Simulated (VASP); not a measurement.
Calculation: LDA (Ceperley-Alder, Perdew-Zunger) with spin-orbit coupling, VASP's LDA PAW potentials (set 64) (plane waves; VASP 6.6.1).

Input for VASP

### POSCAR
```
BaZrO3
1
    4.1598020681     0.0000000000     0.0000000000
    0.0000000000     4.1598020681     0.0000000000
    0.0000000000     0.0000000000     4.1598020681
Ba Zr O
1 1 3
Direct
  0.0000000000   0.0000000000   0.0000000000
  0.5000000000   0.5000000000   0.5000000000
  0.5000000000   0.0000000000   0.5000000000
  0.0000000000   0.5000000000   0.5000000000
  0.5000000000   0.5000000000   0.0000000000
```

### KPOINTS_OPT
```
k-points along high-symmetry lines
8
Line-mode
Reciprocal
  0.000000   0.000000   0.000000 ! GAMMA
  0.000000   0.500000   0.000000 ! X

  0.000000   0.500000   0.000000 ! X
  0.500000   0.500000   0.000000 ! M

  0.500000   0.500000   0.000000 ! M
  0.000000   0.000000   0.000000 ! GAMMA

  0.000000   0.000000   0.000000 ! GAMMA
  0.500000   0.500000   0.500000 ! R

  0.500000   0.500000   0.500000 ! R
  0.000000   0.500000   0.000000 ! X

  0.500000   0.500000   0.500000 ! R
  0.500000   0.500000   0.000000 ! M
```

**INCAR**
```
# general
SYSTEM      =  BaZrO3
PREC        =  Accurate
ENCUT       =  520   # plane-wave cut-off (eV)
LREAL       =  .False.   # projection in real space or not
LASPH       =  .True.   # aspherical one-centre terms

# electronic loop
EDIFF       =  1E-6
NELM        =  100   # most electronic steps
ALGO        =  Normal
LMAXMIX     =  4

# smearing
ISMEAR      =  0
SIGMA       =  0.05

# functional
GGA_COMPAT  =  .False.

# spin
MAGMOM      =  0 0 0 0 0 0 0 0 0 0 0 0 0 0 0
LSORBIT     =  .True.

# output
LWAVE       =  .False.
LCHARG      =  .False.
```

**KPOINTS**
```
Automatic mesh
0
Gamma
  5 5 5
0 0 0
```

POTCAR, in this order: Ba_sv Zr_sv O (LDA.64 set). Program: vasp_ncl.

Output

**OSZICAR**
```
       N       E                     dE             d eps       ncg     rms          rms(c)
DAV:   1     0.338895337519E+03    0.33890E+03   -0.21916E+04   960   0.165E+03
DAV:   2    -0.262280960103E+02   -0.36512E+03   -0.35482E+03  1240   0.408E+02
DAV:   3    -0.517556633702E+02   -0.25528E+02   -0.25416E+02  1280   0.105E+02
DAV:   4    -0.532823721361E+02   -0.15267E+01   -0.15258E+01  1448   0.204E+01
DAV:   5    -0.533472870146E+02   -0.64915E-01   -0.64908E-01  1208   0.308E+00    0.321E+01
DAV:   6    -0.461067228981E+02    0.72406E+01   -0.43027E+01  1192   0.446E+01    0.149E+01
DAV:   7    -0.460694310332E+02    0.37292E-01   -0.39849E+00  1328   0.119E+01    0.847E+00
DAV:   8    -0.460149287733E+02    0.54502E-01   -0.36573E-01  1192   0.425E+00    0.790E-01
DAV:   9    -0.460113997060E+02    0.35291E-02   -0.58586E-02  1240   0.138E+00    0.465E-01
DAV:  10    -0.460112397388E+02    0.15997E-03   -0.10186E-02  1192   0.847E-01    0.250E-01
DAV:  11    -0.460112500830E+02   -0.10344E-04   -0.77836E-04  1336   0.200E-01    0.657E-02
DAV:  12    -0.460112070900E+02    0.42993E-04   -0.25747E-04  1200   0.132E-01    0.226E-02
DAV:  13    -0.460112058887E+02    0.12012E-05   -0.64276E-05  1152   0.526E-02    0.197E-02
DAV:  14    -0.460112038901E+02    0.19986E-05   -0.10626E-05  1128   0.227E-02    0.156E-03
DAV:  15    -0.460112039317E+02   -0.41576E-07   -0.74157E-07   744   0.559E-03
   1 F= -.46011204E+02 E0= -.46011204E+02  d E =-.399518E-24  mag=     0.0000     0.0000     0.0000
       N       E                     dE             ncg
       N       E                     dE             ncg
       N       E                     dE             ncg
       N       E                     dE             ncg
       N       E                     dE             ncg
```

**OUTCAR**
```
------------------------ aborting loop because EDIFF is reached ----------------------------------------
  FORCE on cell =-STRESS in cart. coord.  units (eV):
  Direction    XX          YY          ZZ          XY          YZ          ZX
  --------------------------------------------------------------------------------------
  Total       -0.0290339     -0.0290339     -0.0290339      0.0000000     -0.0000000      0.0000000
  in kB       -0.6462452     -0.6462452     -0.6462452      0.0000000     -0.0000000      0.0000000
  external PRESSURE =      -0.6462452 kB  Pullay stress =       0.0000000 kB
  volume of cell :       71.98
      direct lattice vectors                 reciprocal lattice vectors
     4.159802068  0.000000000  0.000000000     0.240396053  0.000000000  0.000000000
     0.000000000  4.159802068  0.000000000     0.000000000  0.240396053  0.000000000
     0.000000000  0.000000000  4.159802068     0.000000000  0.000000000  0.240396053
 POSITION                                       TOTAL-FORCE (eV/Angst)
 -----------------------------------------------------------------------------------
      0.00000      0.00000      0.00000         0.000000      0.000000      0.000000
      2.07990      2.07990      2.07990         0.000000      0.000000      0.000000
      2.07990      0.00000      2.07990         0.000000      0.000000      0.000000
      0.00000      2.07990      2.07990         0.000000      0.000000      0.000000
      2.07990      2.07990      0.00000         0.000000      0.000000      0.000000
 -----------------------------------------------------------------------------------
    total drift:                                0.000000     -0.000000     -0.000000
  FREE ENERGIE OF THE ION-ELECTRON SYSTEM (eV)
  ---------------------------------------------------
  free  energy   TOTEN  =       -46.0112039317 eV

  energy  without entropy=      -46.0112039317  energy(sigma->0) =      -46.01120393

 Ion:    1  E_soc:     -0.4032345

 Ion:    2  E_soc:     -0.1390611

 Ion:    3  E_soc:     -0.0003316

 Ion:    4  E_soc:     -0.0003316

 Ion:    5  E_soc:     -0.0003316
```
(Selected blocks of OUTCAR.)

### OUTCAR
```
 val. band max:        3.5268065747   @ k =   0.4000   0.4000   0.4000

 cond. band min:       6.7228411036   @ k =   0.0000   0.0000   0.0000


 Fermi energy:         3.8798737906

 k-point     1 :       0.0000    0.0000    0.0000
  band No.  band energies     occupation
      1     -42.8882      1.00000
      2     -42.8882      1.00000
      3     -22.3955      1.00000
      4     -22.3955      1.00000
      5     -21.4335      1.00000
      6     -21.4335      1.00000
      7     -20.7100      1.00000
      8     -20.7100      1.00000
      9     -20.7100      1.00000
     10     -20.7100      1.00000
     11     -12.4588      1.00000
     12     -12.4588      1.00000
     13     -12.1744      1.00000
     14     -12.1744      1.00000
     15     -12.1744      1.00000
     16     -12.1744      1.00000
     17      -7.9248      1.00000
     18      -7.9248      1.00000
     19      -6.0082      1.00000
     20      -6.0082      1.00000
     21      -6.0082      1.00000
     22      -6.0082      1.00000
     23       1.9994      1.00000
     24       1.9994      1.00000
     25       2.3387      1.00000
     26       2.3387      1.00000
     27       2.3387      1.00000
     28       2.3387      1.00000
     29       2.5944      1.00000
     30       2.5944      1.00000
     31       2.5944      1.00000
     32       2.5944      1.00000
     33       2.6092      1.00000
     34       2.6092      1.00000
     35       3.3557      1.00000
     36       3.3557      1.00000
     37       3.4939      1.00000
     38       3.4939      1.00000
     39       3.4939      1.00000
     40       3.4939      1.00000
     41       6.7228      0.00000
     42       6.7228      0.00000
     43       6.7228      0.00000
     44       6.7228      0.00000
     45       6.8005      0.00000
     46       6.8005      0.00000
     47       8.1742      0.00000
     48       8.1742      0.00000

 k-point     2 :       0.2000    0.0000    0.0000
  band No.  band energies     occupation
...
```

The compound is BaZrO3 in the cubic perovskite structure. It was relaxed first. The band edges printed in OUTCAR are those of the 5×5×5 mesh, which misses R. Along the high-symmetry lines the valence band maximum lies at R, at 3.643 eV, so the gap is indirect (R to Γ) and 3.08 eV wide.
